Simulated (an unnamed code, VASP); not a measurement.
# BeS (honeycomb BeS, 1 layer) in two plane-wave programs

Aim: how closely do two programs agree when they are given the same cell, functional and k mesh? The structure shown is the end of the unnamed-code relaxation below.

Main program and level: unnamed code; plane waves, with VASP 6.6.1 beside it; PBE.

## (1) Starting point

The cell holds 2 atoms: 1 S and 1 Be. Its edges and angles: a = 3.458 Å, b = 3.458 Å, c = 22.000 Å, α = 90.0°, β = 90.0°, γ = 120.0°. Vacuum lies along c.

## (2) the unnamed code: relaxation, PBE

The unnamed code runs on its default PAW (the set named soft_2) files.

This run makes the geometry at which the two programs are then compared.

File input.yaml:

```yaml
crystal:
  lattice:
    - [3.46, 0.0, 0.0]
    - [-1.73, 2.9964478971, 0.0]
    - [0.0, 0.0, 22.0]
  atoms:
    - { symbol: S, position: [0.6666666667, 0.3333333333, 0.5] }
    - { symbol: Be, position: [0.3333333333, 0.6666666667, 0.5] }
kpoints:
  mp_grid: { grid: [12, 12, 1] }
hamiltonian:
  xc: pbe
scf:
  occupations: { method: fermi_dirac, width: 0.05 }
  convergence: { dr2_threshold: 1.0e-08 }
efield:
  axis: 3
  dipole_correction: true
  ramp_position: 0.97
  ramp_width: 0.04
relax:
  f_tol: 0.01
  cell: { fix: [c, alpha, beta] }
output:
  write_potential: true
  write_density: true
  volumetric_format: npy
```

The run is started by

```bash
> dft run input.yaml --threads 2 --pin off --max-ram 4096MiB --backend cpu --events-out ev --progress --plain --runs-dir out
```

Numbers of over 12 decimals in the logs are rounded to 6 here.

The log of the run:

```text
Warning: relax.cell: scf.convergence.dr2_threshold = 1e-8 eV is looser than the 2e-10 eV advised for a relaxation that steers and ends on the stress (1e-10 eV for each atom of the cell: 2). What an SCF threshold leaves in a stress goes as its square root, and in the free energy as the threshold itself, and one threshold admits the most on a small cell: [figures from the program's tests cut] Set scf.convergence.dr2_threshold to 2e-10 eV or tighter. The threshold is an SCF's pass mark: one that does not reach it within its budget of iterations ends unconverged, or closes short of it on a stop that the run arms, and scf.convergence.dr2_threshold's page says what that costs each kind of run
Engine: dft, aarch64-unknown-linux-gnu
Pseudopotentials: kind: paw
Pseudopotential: S, paw, valence charge 6, recommended cutoff 420 eV (normal), S.paw
Pseudopotential: Be, paw, valence charge 2, recommended cutoff 420 eV (normal), Be.paw
Functional definition: PBE
  parameter kappa = 0.804
  parameter beta = 0.066725
  exchange = pbe_x(kappa = kappa, mu = beta*pi^2/3)
  correlation = pbe_c(beta = beta)
Crystal: 2 atoms, lattice volume = 228.090 Å³
Basis set: ecut = 420 eV, 4447 PW (Γ), exchange–correlation on 48×48×300 points (8 copies of the dense FFT grid, shifted against one another)
Bands: 8, of which v1, the nominal top of the filled ones, is band 4 counted from 1 (3 counted from 0)
Symmetry: 6 space group operations
k-points: 19 of 144 (time reversal used)
Non-local potential: S, projectors of the file, l = 0: 2, l = 1: 2, l = 2: 2
Non-local potential: Be, projectors of the file, l = 0: 2, l = 1: 2, l = 2: 1
PAW form: soft (Blöchl's): semilocal exchange-correlation on the pseudo side does not see the compensation charge
PAW one-centre angular grid: S, 110 points (default); XC on 64 Gauss nodes
PAW one-centre angular grid: Be, 110 points (default); XC on 64 Gauss nodes
Initial density: superposition of atomic densities (neutral atoms: chi_scale 0, normalization atom), corrected by the library's trained network
Initial wavefunctions: pseudopotential atomic-orbital guess
Functional: x = pbe(κ = 0.804, μ = 0.219515), c = pbe(β = 0.066725)
SCF iter   1: F=—  HF=-996.560971 eV  |F-HF|=—  |Δ(HF+E_count)|=         —  Δρ=8.25e-4  dr2=6.97e-3  ethr=1.77e-3  p=-0.000 e·Å  D=-9.40e-7 V/Å  ΔV_dip=0.00 eV  dr2_dipole=5.16e-11  V_vac-E_F(+/−)=3.72/3.72 eV  ⟨swp⟩=8.9  Hψ=1599  notcnv=0
efield: sawtooth ramp at fractional position 0.9700 (set: `efield.ramp_position`, or a place that a band, a saddle search or an elastic batch's reference lends), width 0.0400; the density the first Hamiltonian is built on has a dipole p = -0.000 e·Å; the dipole correction subtracts the counter field D = -9.40e-7 V/Å, which shifts the + side's vacuum level by +0.00 eV against the − side's; the planar-averaged density in the ramp window peaks in size at 6.0e-7 e/Å³
preconditioner: auto → none  [insulator: Δε(μ)=4.430 eV  Ē_g=11.206 eV  σ=0.050 eV  W_gap=1.00  n_scr=10 (ndim 8)  ℏωp=7.0 eV  f_vac=0.783  D(μ)=0.00/eV (n_scr^D=0)  ε∞_Penn≈1.4]
SCF iter   2: F=—  HF=-996.557381 eV  |F-HF|=—  |Δ(HF+E_count)|=   3.59e-3  Δρ=3.70e-4  dr2=8.34e-4  ethr=8.71e-5  p=0.000 e·Å  D=3.58e-6 V/Å  ΔV_dip=-0.00 eV  dr2_dipole=3.78e-12  V_vac-E_F(+/−)=4.00/4.00 eV  ⟨swp⟩=3.1  Hψ=443  notcnv=0
SCF iter   3: F=—  HF=-996.557011 eV  |F-HF|=—  |Δ(HF+E_count)|=   3.71e-4  Δρ=8.99e-5  dr2=4.01e-5  ethr=1.04e-5  p=0.000 e·Å  D=1.36e-6 V/Å  ΔV_dip=-0.00 eV  dr2_dipole=4.39e-11  V_vac-E_F(+/−)=4.15/4.15 eV  ⟨swp⟩=2.1  Hψ=240  notcnv=0
SCF iter   4: F=—  HF=-996.557044 eV  |F-HF|=—  |Δ(HF+E_count)|=   3.31e-5  Δρ=1.78e-5  dr2=6.97e-7  ethr=5.01e-7  p=-0.000 e·Å  D=-5.96e-6 V/Å  ΔV_dip=0.00 eV  dr2_dipole=2.87e-10  V_vac-E_F(+/−)=4.19/4.19 eV  ⟨swp⟩=2.7  Hψ=278  notcnv=0
SCF iter   5: F=—  HF=-996.557055 eV  |F-HF|=—  |Δ(HF+E_count)|=   1.16e-5  Δρ=3.55e-6  dr2=5.43e-8  ethr=8.71e-9  p=0.000 e·Å  D=1.51e-5 V/Å  ΔV_dip=-0.00 eV  dr2_dipole=1.83e-9  V_vac-E_F(+/−)=4.19/4.19 eV  ⟨swp⟩=2.2  Hψ=276  notcnv=0
SCF iter   6: F=—  HF=-996.557055 eV  |F-HF|=—  |Δ(HF+E_count)|=   6.11e-8  Δρ=1.25e-6  dr2=1.78e-8  ethr=1.25e-10  p=-0.000 e·Å  D=-1.66e-5 V/Å  ΔV_dip=0.00 eV  dr2_dipole=2.24e-9  V_vac-E_F(+/−)=4.19/4.19 eV  ⟨swp⟩=9.5  Hψ=830  notcnv=0
SCF iter   7: F=-996.557055 eV  HF=-996.557055 eV  |F-HF|=7.03e-9  |Δ(HF+E_count)|=   5.88e-9  Δρ=3.82e-7  dr2=2.69e-10  ethr=1.25e-10  p=0.000 e·Å  D=2.19e-7 V/Å  ΔV_dip=-0.00 eV  dr2_dipole=3.96e-13  V_vac-E_F(+/−)=4.19/4.19 eV  ⟨swp⟩=8.5  Hψ=749  notcnv=0
SCF 1 converged in 7 iterations: F = -996.557055 eV  dr2 = 2.69e-10
  greatest PAW one-centre occupation: 0.847 electrons in one spin orbital (limit 2), on the S atom at site 0 (counted from 0), in its partial waves of l = 0
relax step   1: F+E_penalty+E_count = -996.55705534 eV  Δ(F+E_penalty+E_count) = +0.000e0 eV  max|allowed force component| = 5.987e-7 eV/Å  Δτ_max = 0.0000 Å  P = -0.054 GPa  Ω = 228.090 Å³  fix = [c, alpha, beta]  reactions: c -0.000 GPa  (7 SCF iters, accepted)
[...]
relax step   2: F+E_penalty+E_count = -996.55718586 eV  Δ(F+E_penalty+E_count) = -1.305e-4 eV  max|allowed force component| = 3.682e-6 eV/Å  Δτ_max = 0.0000 Å  P = -0.030 GPa  Ω = 227.764 Å³  energy of the carried Pulay correction = +2.745e-6 eV  fix = [c, alpha, beta]  reactions: c +0.000 GPa  (4 SCF iters, accepted)
[...]
relax step   3: F+E_penalty+E_count = -996.55718298 eV  Δ(F+E_penalty+E_count) = +2.886e-6 eV  max|allowed force component| = 7.598e-7 eV/Å  Δτ_max = 0.0000 Å  P = -0.030 GPa  Ω = 227.764 Å³  fix = [c, alpha, beta]  reactions: c -0.000 GPa  stress off target by 4.53e-2 GPa on what of the cell is left free  SCF on the basis re-selected at this cell (its energy is not comparable with the rows above)  (3 SCF iters)
basis re-selected at this cell: Δ(F+E_penalty+E_count) = +2.886e-6 eV, ΔP = -0.000 GPa vs the last step (what re-selecting the basis moved, of the pressure what is left beyond the Pulay correction that the steps carried, after the strain that the cell walked since its last selection, with what the two solves' SCF thresholds leave and, on support functions, any second-order correction that the steps lacked; it is no m [...]
SCF converged after 3 iterations
Free energy (F): -996.557183 eV
Harris-Foulkes:  -996.557183 eV  (|F-HF|=4.43e-11)
Internal energy: -996.557183 eV  (E = F + TS)
E sigma→0 (E₀):  -996.557183 eV
Fermi energy:    -2.783612 eV
Dipole field:    D = 0.000000 V/Å  (p = 0.000001 e·Å, saw-weighted, corrected)
Work function:   Φ+ = 4.1945 eV   Φ− = 4.1945 eV
Levels:          The Fermi level and band energies are counted from a zero that moves with the ramp; work functions are not
--- Per-component energies (eV) ---
  E_band       = -75.323711
  E_kinetic    = 126.728761
  E_local      = -1833.476007  (includes V_loc(G=0)·N_el)
  E_nonlocal   = 33.004627
  E_hartree    = 856.137710
  E_xc         = -116.303719
  E_vxc        = -107.376692  (∫ρ·V_xc dr)
  E_paw        = -660.011955  (= ΣΔE_a)
  E_vpaw       = -6.479781  (= ΣTr[D̂ρ^β])
  E_aug_tail   = 0.000001  (compensation charges beyond the density's cutoff)
  E_efield     = 0.000000  (sawtooth field / dipole correction)
  E_vefield    = -0.000001  (∫n·V_field dr)
  E_ewald      = 597.363399
  E_smearing   = -0.000000  (= −TS)
  E_closure    = 0.000000  (closes the sum)
  Σ components = -996.557183   (vs F -996.557183, Δ=0.00e0)
--- Forces (eV/Å), atoms counted from 1 ---
  atom   1  S      0.00000000    -0.00000000    -0.00000131
  atom   2  Be     0.00000000    -0.00000000     0.00000021
  max |Σ_I F_I| component: 1.11e-6 eV/Å
--- Stress (GPa, compression-positive) ---
       -0.045348       0.000000      -0.000000
        0.000000      -0.045348       0.000000
       -0.000000       0.000000      -0.000000
  P = ⅓ Tr σ = -0.0302 GPa (-0.302 kbar)
--- Band table (eV; the first three rows and the last of 19) ---
  k-point 0: bands = ["-17.1646", "-7.0571", "-5.5712", "-5.5712", "-0.0301", "1.1636", "1.4703", "1.5491"]
  k-point 1: bands = ["-17.1096", "-6.9751", "-5.9286", "-5.6985", "0.1322", "1.2603", "1.3854", "1.6492"]
  k-point 2: bands = ["-16.9519", "-6.7773", "-6.7355", "-6.0102", "0.4653", "1.2875", "1.5031", "2.0085"]
  k-point 18: bands = ["-15.9805", "-8.8330", "-8.6938", "-5.0125", "-0.4050", "3.0696", "4.3889", "4.6732"]
--- Relaxed structure (2 steps of the walk, 2 accepted, 1 SCFs on fresh bases) ---
  F+E_penalty+E_count = -996.55718298 eV   max|allowed force component| = 7.598e-7 eV/Å   (the final SCF, on the basis selected at the relaxed cell)
  cell:  # Å, volume = 227.7642 Å³
    - [3.457531, 0.0, 0]
    - [-1.728766, 2.994310, 0]
    - [0, 0, 22.0]
  atoms:
    - { symbol: S, position: [0.666667, 0.333333, 0.500000] }
    - { symbol: Be, position: [0.333333, 0.666667, 0.500000] }
```

Elapsed: 5.2 s, on 2 threads of Arm Neoverse V2, shared host; peak memory 0.39 GiB.

## (3) VASP: single point, PBE

The same cell, functional, mesh and smearing now go to VASP, with its own data sets.

Lines of VASP's logs that name or quote its potential files are left out.

File INCAR:

```
SYSTEM = BeS
PREC = Accurate ; ENCUT = 520
EDIFF = 1E-7 ; ISMEAR = -1
SIGMA = 0.05 ; LREAL = .FALSE.
LASPH = .TRUE. ; NELM = 80
ALGO = Normal ; ISIF = 2
LWAVE = .FALSE. ; LCHARG = .TRUE.
LDIPOL = .TRUE. ; IDIPOL = 3
DIPOL = 0.5 0.5 0.500 ; GGA = PE
LELF = .TRUE. ; LVHAR = .TRUE.
LVACPOTAV = .TRUE. ; NBANDS = 11
```

File POSCAR:

```
BeS
1.0
    3.4575311258      0.0000000000      0.0000000000
   -1.7287655629      2.9943097893      0.0000000000
    0.0000000000      0.0000000000     22.0000000000
S Be
1 1
Direct
    0.6666666667      0.3333333333      0.5000000038
    0.3333333333      0.6666666667      0.4999999962
```

File KPOINTS:

```
Automatic mesh
0
G
  12 12 1
  0 0 0
```

Potentials, in the order of the species: S and Be (PBE family, release 64).

The run is started by

```bash
> mpirun -np 1 vasp_std > vasp.out
```

The log of the run:

```text
[banner, memory and clock lines left out]
POSCAR found type information on POSCAR S Be
 POSCAR found :  2 types and       2 ions
 LDA part: xc-table for (Slater+PW92), standard interpolation
 POSCAR, INCAR and KPOINTS ok, starting setup
 FFT: planning ... GRIDC
 FFT: planning ... GRID_SOFT
 FFT: planning ... GRID
 WAVECAR not read
 entering main loop
N       E                     dE             d eps       ncg     rms          rms(c)
DAV:   1     0.559248706773E+02    0.55925E+02   -0.23570E+03   418   0.467E+02
DAV:   2    -0.192157920600E+01   -0.57846E+02   -0.49942E+02   610   0.846E+01
DAV:   3    -0.973582613977E+01   -0.78142E+01   -0.77905E+01   518   0.420E+01
DAV:   4    -0.995136729939E+01   -0.21554E+00   -0.21521E+00   630   0.812E+00
DAV:   5    -0.995373384758E+01   -0.23665E-02   -0.23663E-02   626   0.721E-01    0.504E+00
DAV:   6    -0.969357083224E+01    0.26016E+00   -0.37938E-01   602   0.242E+00    0.372E+00
DAV:   7    -0.961197933391E+01    0.81591E-01   -0.36384E-01   667   0.261E+00    0.103E+00
DAV:   8    -0.960625311710E+01    0.57262E-02   -0.25096E-02   615   0.669E-01    0.135E-01
DAV:   9    -0.960556906016E+01    0.68406E-03   -0.89447E-04   607   0.185E-01    0.777E-02
DAV:  10    -0.960459350250E+01    0.97556E-03   -0.14765E-03   607   0.142E-01    0.856E-02
DAV:  11    -0.960440439204E+01    0.18911E-03   -0.45469E-04   576   0.916E-02    0.488E-02
DAV:  12    -0.960504952168E+01   -0.64513E-03   -0.35369E-04   518   0.721E-02    0.462E-02
DAV:  13    -0.960532214213E+01   -0.27262E-03   -0.99096E-06   525   0.164E-02    0.242E-02
DAV:  14    -0.960575965276E+01   -0.43751E-03   -0.40297E-05   486   0.242E-02    0.322E-02
DAV:  15    -0.960586363513E+01   -0.10398E-03   -0.76044E-06   571   0.107E-02    0.233E-03
DAV:  16    -0.960600428687E+01   -0.14065E-03   -0.12835E-05   490   0.991E-03    0.629E-03
DAV:  17    -0.960602855861E+01   -0.24272E-04   -0.12776E-06   553   0.297E-03    0.195E-03
DAV:  18    -0.960603617882E+01   -0.76202E-05   -0.34734E-07   522   0.176E-03    0.103E-03
DAV:  19    -0.960603781249E+01   -0.16337E-05   -0.34748E-08   537   0.584E-04    0.257E-04
DAV:  20    -0.960603818875E+01   -0.37626E-06   -0.50008E-09   529   0.198E-04    0.167E-04
DAV:  21    -0.960603832891E+01   -0.14016E-06   -0.27153E-09   501   0.155E-04    0.779E-05
DAV:  22    -0.960603833174E+01   -0.28286E-08    0.60751E-11   561   0.266E-05
   1 F= -.96060383E+01 E0= -.96060383E+01  d E =-.452080E-10
```

From OUTCAR (step 3):

```text
 ion  position               nearest neighbor table
   1  0.667  0.333  0.500-   2 2.00   2 2.00   2 2.00
   2  0.333  0.667  0.500-   1 2.00   1 2.00   1 2.00

----------------------------------------------------------------------------------------

  volume of cell :     227.7642

  direct lattice vectors                    reciprocal lattice vectors
     3.457531126  0.000000000  0.000000000     0.289223716  0.166983390  0.000000000
    -1.728765563  2.994309789  0.000000000     0.000000000  0.333966780  0.000000000
     0.000000000  0.000000000 22.000000000     0.000000000  0.000000000  0.045454545

 Following reciprocal coordinates:
            Coordinates               Weight
  0.000000  0.000000  0.000000      1.000000
  0.083333 -0.000000  0.000000      6.000000
  0.166667  0.000000  0.000000      6.000000
  0.250000 -0.000000  0.000000      6.000000
  0.333333 -0.000000  0.000000      6.000000
  0.416667 -0.000000  0.000000      6.000000
  0.500000 -0.000000  0.000000      3.000000
  0.083333  0.083333  0.000000      6.000000
  0.166667  0.083333  0.000000     12.000000
  0.250000  0.083333  0.000000     12.000000
  0.333333  0.083333  0.000000     12.000000
  0.416667  0.083333  0.000000     12.000000
  0.166667  0.166667  0.000000      6.000000
  0.250000  0.166667  0.000000     12.000000
  0.333333  0.166667  0.000000     12.000000
  0.416667  0.166667  0.000000      6.000000
  0.250000  0.250000  0.000000      6.000000
  0.333333  0.250000  0.000000     12.000000
  0.333333  0.333333  0.000000      2.000000
   k-points           NKPTS =     19   k-points in BZ     NKDIM =     19   number of bands    NBANDS=     11
   number of dos      NEDOS =    301   number of ions     NIONS =      2
   total plane-waves  NPLWV = 131712
   dimension x,y,z NGX =    28 NGY =   28 NGZ =  168
   dimension x,y,z NGXF=    56 NGYF=   56 NGZF=  336
   ions per type =               1   1
   NGX,Y,Z   is equivalent  to a cutoff of  13.46, 13.46, 12.70 a.u.
   NGXF,Y,Z  is equivalent  to a cutoff of  26.93, 26.93, 25.39 a.u.
[...]
3      -6.8827      2.00000
      4      -6.1433      2.00000
      5       0.3252      0.00000
      6       1.1634      0.00000
      7       1.3619      0.00000
      8       1.8606      0.00000
      9       2.3919      0.00000
     10       2.6577      0.00000
     11       2.7783      0.00000

 k-point     4 :       0.2500   -0.0000    0.0000
  band No.  band energies     occupation
      1     -16.8557      2.00000
      2      -7.9008      2.00000
      3      -6.5096      2.00000
      4      -6.5076      2.00000
      5       0.4933      0.00000
      6       1.2689      0.00000
      7       1.4037      0.00000
      8       2.4300      0.00000
      9       2.4472      0.00000
     10       3.3699      0.00000
     11       3.4690      0.00000

 k-point     5 :       0.3333   -0.0000    0.0000
  band No.  band energies     occupation
      1     -16.5883      2.00000
      2      -8.7900      2.00000
      3      -6.8220      2.00000
      4      -6.0566      2.00000
      5       0.4188      0.00000
      6       0.4264      0.00000
      7       2.1034      0.00000
      8       3.0413      0.00000
      9       3.2620      0.00000
     10       4.0816      0.00000
     11       4.3028      0.00000

 k-point     6 :       0.4167   -0.0000    0.0000
  band No.  band energies     occupation
      1     -16.3662      2.00000
      2      -9.4117      2.00000
      3      -7.0287      2.00000
      4      -5.6403      2.00000
      5      -0.3529      0.00000
      6       0.3293      0.00000
      7       3.0628      0.00000
      8       3.9866      0.00000
      9       4.3045      0.00000
     10       5.0365      0.00000
     11       5.2734      0.00000

------------------------ aborting loop because EDIFF is reached ----------------------------------------

 vacuum level on the upper side and lower side of the slab       (xc-potential included)        -0.094        -0.094

  FORCE on cell =-STRESS in cart. coord.  units (eV):
  Direction    XX          YY          ZZ          XY          YZ          ZX
  --------------------------------------------------------------------------------------
  augment   -17.08842   -17.08841   -17.54542     0.00000     0.00000     0.00000
  -------------------------------------------------------------------------------------
  Total       -0.0638500     -0.0638500     -0.0081322      0.0000000     -0.0000000     -0.0000000
  in kB       -0.4491447     -0.4491447     -0.0572051      0.0000000     -0.0000000     -0.0000000
  external PRESSURE =      -0.3184982 kB  Pullay stress =       0.0000000 kB

 VOLUME and BASIS-vectors are now :
 -----------------------------------------------------------------------------
  energy-cutoff  :      520.00
  volume of cell :      227.76
      direct lattice vectors                 reciprocal lattice vectors
     3.457531126  0.000000000  0.000000000     0.289223716  0.166983390  0.000000000
    -1.728765563  2.994309789  0.000000000     0.000000000  0.333966780  0.000000000
     0.000000000  0.000000000 22.000000000     0.000000000  0.000000000  0.045454545

 POSITION                                       TOTAL-FORCE (eV/Angst)
 -----------------------------------------------------------------------------------
      1.72877      0.99810     11.00000        -0.000000      0.000000      0.000000
     -0.00000      1.99621     11.00000         0.000000      0.000000      0.000000
 -----------------------------------------------------------------------------------
    total drift:                               -0.000000      0.000000     -0.000064

  FREE ENERGIE OF THE ION-ELECTRON SYSTEM (eV)
  ---------------------------------------------------
  free  energy   TOTEN  =        -9.6060383317 eV

  energy  without entropy=       -9.6060383317  energy(sigma->0) =       -9.60603833

 vacuum level on the upper side and lower side of the slab         1.264         1.264

[... 13 further parts left out ...]
```

## (4) Comparison

Known differences besides the potentials themselves: the cutoff is 420 eV in the unnamed code and 520 eV in VASP; the unnamed code's pressure holds a Pulay correction, VASP's none. Total energies have different zeros and are not compared.

Both answers:

```csv
quantity,unnamed code,VASP,difference
pressure (GPa),-0.03,-0.03,0.00
gap on the k mesh (eV),4.476,4.498,-0.022
```

A gap on the mesh is an upper bound, since the band edges may lie between its points. Where the cell holds vacuum, a pressure given here is an average over it and none of the material.

## (5) Summary of results

```yaml
difference_in_gap_on_the_k_mesh_single_point_pbe: -0.022 eV
```

What this shows: The difference in gap on the k mesh is -0.022 eV (single point, PBE), within the 0.08 eV picked in this series as the mark of a large difference. 1 further pair of this series is not shown here. Such differences can come from data sets, numerical settings and the points named under the comparisons, not from the functional's error against experiment.

[Lines on the potential files, build, host, timing and source positions are cut from VASP's logs without a mark.]

[Logs are printed without paths, hosts, clocks, repeated set-up lines and the standing remarks that a program may print on its own settings, such as how far it seeks lower states.]

[Hosts, paths, dates, database ids (printed as entryN), source tags and the programs' standing remarks are cut or masked in the printed files.]

[VASP runs that did not converge can be left out without a line of their own.]
